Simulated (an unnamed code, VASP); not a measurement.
# KLiMgF4 in two plane-wave programs, part 2 of 2

Aim: how closely do two programs agree when they are given the same cell, functional and k mesh? The cell is invented: As first built, before any earlier steps moved the atoms or strained the cell (in the runner's words): Li for half of the K in the K2MgF4 structure of space group I4/mmm. It may not be a known or stable phase. The two relaxations start from unlike cells of this crystal (the structure described is the unnamed code's start), so only their ends are compared.

VASP 6.6.1 and the unnamed code.

So far: The starting structure; the unnamed code: relaxation of cell and atoms, PBE; VASP: relaxation of cell and atoms, PBE.

### 3. VASP: relaxation of cell and atoms, PBE (continued)

Level of this step: PBE; plane waves and PAW (Li_sv, K_sv, Mg, F); invented cell (VASP).

Numbers of over 12 decimals in the logs are rounded to 6 here.

OUTCAR, selected parts (step 3):

```text
ion  position               nearest neighbor table
   1  0.672  0.672  0.000-   6 1.86
   2  0.352  0.352  0.000-   7 2.43   4 2.68   5 2.68   4 2.68   5 2.68   6 2.82   6 2.82   6 2.82
                             6 2.82   3 3.36   3 3.36   3 3.36   3 3.36
   3  0.002  0.002  0.000-   7 1.94   5 1.97   4 1.97   5 1.97   4 1.97   6 2.24   2 3.36   2 3.36
                             2 3.36   2 3.36
   4  0.498  0.998  0.500-   3 1.97   3 1.97   2 2.68   2 2.68
   5  0.998  0.498  0.500-   3 1.97   3 1.97   2 2.68   2 2.68
   6  0.821  0.821  0.000-   1 1.86   3 2.24   2 2.82   2 2.82   2 2.82   2 2.82
   7  0.157  0.157  0.000-   3 1.94   2 2.43

  LATTYP: Found a body centered tetragonal cell.
 ALAT       =     3.9476555600
 C/A-ratio  =     3.1552309518

 Subroutine GETGRP returns: Found  8 space group operations
 (whereof  8 operations were pure point group operations)

The static configuration has the point symmetry C_4v.

 Found     59 irreducible k-points:

   k-points           NKPTS =     59   k-points in BZ     NKDIM =     59   number of bands    NBANDS=     28

   dimension x,y,z NGX =    64 NGY =   64 NGZ =   64
   dimension x,y,z NGXF=   128 NGYF=  128 NGZF=  128

   ENCUT  =  750.0 eV  55.12 Ry    7.42 a.u.  15.24 15.24 15.24*2*pi/ulx,y,z

   NELECT =      42.0000    total number of electrons

 k-points in reciprocal lattice and weights: Automatic mesh
   0.00000000  0.00000000  0.00000000       0.002
   0.12500000  0.00000000  0.00000000       0.016
   0.25000000  0.00000000  0.00000000       0.016
   0.37500000  0.00000000  0.00000000       0.016
   0.50000000  0.00000000  0.00000000       0.008
   0.12500000  0.12500000  0.00000000       0.016
   0.25000000  0.12500000  0.00000000       0.031
   0.37500000  0.12500000  0.00000000       0.031
   0.50000000  0.12500000  0.00000000       0.031
[...]
-0.37500000 -0.37500000  0.37500000       0.004
   0.50000000  0.50000000  0.50000000       0.002

 average (electrostatic) potential at core
       1 -64.5836       2 -35.0582       3 -39.0925       4 -78.3668       5 -78.3668
       6 -78.0771       7 -77.6859

 E-fermi :   0.7319

 k-point     1 :       0.0000    0.0000    0.0000
  band No.  band energies     occupation
    ...
     17      -2.8515      2.00000
     18      -2.8515      2.00000
     19      -2.6351      2.00000
     20      -2.5019      2.00000
     21      -2.5019      2.00000
     22       3.7948      0.00000
     23       7.2487      0.00000
     24       7.8267      0.00000
     25       8.3883      0.00000
     26       9.9237      0.00000
    ...

 k-point     2 :       0.1250    0.0000    0.0000
  band No.  band energies     occupation
    ...
     17      -2.9016      2.00000
     18      -2.8906      2.00000
     19      -2.6631      2.00000
     20      -2.5382      2.00000
     21      -2.5097      2.00000
     22       4.0489      0.00000
     23       7.2891      0.00000
     24       7.9195      0.00000
     25       8.4970      0.00000
     26       9.4741      0.00000
    ...

 k-point     3 :       0.2500    0.0000    0.0000
  band No.  band energies     occupation
    ...
     17      -2.9690      2.00000
     18      -2.9579      2.00000
     19      -2.7236      2.00000
     20      -2.5259      2.00000
     21      -2.5184      2.00000
     22       4.7008      0.00000
     23       7.4404      0.00000
     24       7.8976      0.00000
     25       8.6841      0.00000
     26       8.9827      0.00000
    ...

  Total       -0.0013254     -0.0013254      0.0019587      0.0000000      0.0000000      0.0000000
  in kB       -0.0218247     -0.0218247      0.0322536      0.0000000      0.0000000      0.0000000
  external PRESSURE =      -0.0037986 kB  Pullay stress =       0.0000000 kB

  energy-cutoff  :      750.00
  volume of cell :       97.30
      direct lattice vectors                 reciprocal lattice vectors
    -1.976083340  1.976083340  6.229318603     0.000000000  0.253025766  0.080265601
     1.976083340 -1.976083340  6.229318603     0.253025766  0.000000000  0.080265601
     1.976083340  1.976083340 -6.229318603     0.253025766  0.253025766  0.000000000

 POSITION                                       TOTAL-FORCE (eV/Angst)
 -----------------------------------------------------------------------------------
      0.00000      0.00000      8.37898        -0.000000     -0.000000      0.003027
      1.97608      1.97608     -1.84311         0.000000      0.000000      0.001595
      0.00000      0.00000      0.01993        -0.000000     -0.000000     -0.003380
      1.97608     -0.00000      6.20003         0.000000     -0.000000     -0.002289
     -0.00000      1.97608      6.20003        -0.000000      0.000000     -0.002289
      0.00000      0.00000     10.23320        -0.000000     -0.000000      0.001663
      0.00000      0.00000      1.95753         0.000000      0.000000      0.001672
 -----------------------------------------------------------------------------------
    total drift:                                0.000000      0.000000      0.001539

  FREE ENERGIE OF THE ION-ELECTRON SYSTEM (eV)
  ---------------------------------------------------
  free  energy   TOTEN  =       -32.9216802333 eV

  energy  without entropy=      -32.9216802333  energy(sigma->0) =      -32.92168023

 reached required accuracy - stopping structural energy minimisation

 total charge
# of ion       s       p       d       tot
------------------------------------------
    1        1.999   0.023   0.000   2.022
    2        1.959   5.603   0.037   7.599
    3        0.127   0.159   0.078   0.364
    4        1.727   4.414   0.000   6.140
    5        1.727   4.414   0.000   6.140
    6        1.724   4.376   0.000   6.100
    7        1.727   4.377   0.000   6.104
--------------------------------------------------
tot         10.989  23.365   0.115  34.469

[... 3 further parts left out ...]
```

### 4. Differences

Known differences besides the potentials themselves: the data sets hold 50 valence electrons in the unnamed code (on its default PAW (the set named soft_2) files) and 42 in VASP; the cutoff is 420 eV in the unnamed code and 750 eV in VASP; the unnamed code adds a Pulay correction to the stress that steers its cell, VASP none. Total energies have different zeros and are not compared.

Compared:

```tsv
quantity	unnamed code	VASP	difference
volume (Å³)	98.06	97.30	+0.78 %
edge a after relaxation, in the typed setting (Å)	6.849	6.827	+0.32 %
```

### 5. Outcome

```yaml
difference_in_volume_relaxation_of_cell_and_atoms_pbe: 0.78 %
```

What this shows: The difference in volume is 0.78 % (relaxation of cell and atoms, PBE), within the 1.2 % picked in this series as the mark of a large difference, as far as the stopping tolerances let one tell. The data sets hold unlike numbers of valence electrons (50 in the unnamed code and 42 in VASP), so part of the differences may come from the potentials. Such differences can come from data sets, numerical settings and the points named under the comparisons, not from the functional's error against experiment.

What the underlying runs cost (cell relaxation, PBE, KLiMgF4, 7 atoms, k-mesh 8×8×8), on shared hosts:

| program | cutoff | hardware | wall time |
| --- | --- | --- | --- |
| VASP | 750 eV | 2 MPI ranks of Intel Xeon 6975P-C (Granite Rapids) | not given |
| unnamed code | 420 eV | 2 threads of Intel Xeon 6975P-C (Granite Rapids) | 72 s |

[Lines on the potential files, build, host, timing and source positions are cut from VASP's logs without a mark.]

[Logs are printed without paths, hosts, clocks, repeated set-up lines and the standing remarks that a program may print on its own settings, such as how far it seeks lower states.]

[Hosts, paths, dates, database ids (printed as entryN), source tags and the programs' standing remarks are cut or masked in the printed files.]

[VASP runs that did not converge can be left out without a line of their own.]
